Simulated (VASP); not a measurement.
These are PBEsol GGA, VASP's PBE PAW potentials (set 64) (plane waves; VASP 6.6.1) values and carry that method's errors. For the alloy's cell: Numerical set-up: 400 eV cut-off, 4×4×4 Γ-centred mesh, tetrahedra with Blöchl corrections, potentials Cd Te Se.

```tsv
end member	E (eV/atom)	V (Å³/atom)	gap (eV)
CdSe (zinc blende)	-3.0875	28.09	0.48
CdTe (zinc blende)	-2.7442	34.08	0.66
```

An ordered cell with a fraction 0.25 of the second end member relaxes to

Cd$_{4}$Se$_{3}$Te is modelled in the cubic space group P-43m (No. 215), Pearson symbol cP8. Lattice parameters: a = b = c = 6.1794 Å, α = β = γ = 90.00°. Cd on 4e sees 3 Se at 2.647 Å and 1 Te at 2.766 Å (tetrahedral). Te on 1a is coordinated by 4 Cd at 2.766 Å (tetrahedral). Se on 3c sees 4 Cd at 2.647 Å (tetrahedral). (Neighbours: up to the widest gap in distance over summed covalent radii, below 1.35, at either atom; cation-cation and far metal-metal contacts left out.)

Unless said otherwise, spin-orbit coupling is left out, though it shifts the bands of the heavy elements here.

Work out the deviation from a linear volume from the lattice parameter above, and estimate the mixing energy and the gap.

Its energy is -2.9907 eV/atom, so the mixing energy is 11 meV/atom. The volume of 29.49 Å³/atom lies -0.3 % from the linear mean. The gap is 0.42 eV against a linear mean of 0.53 eV, a bowing parameter of 0.6 eV for this ordering.
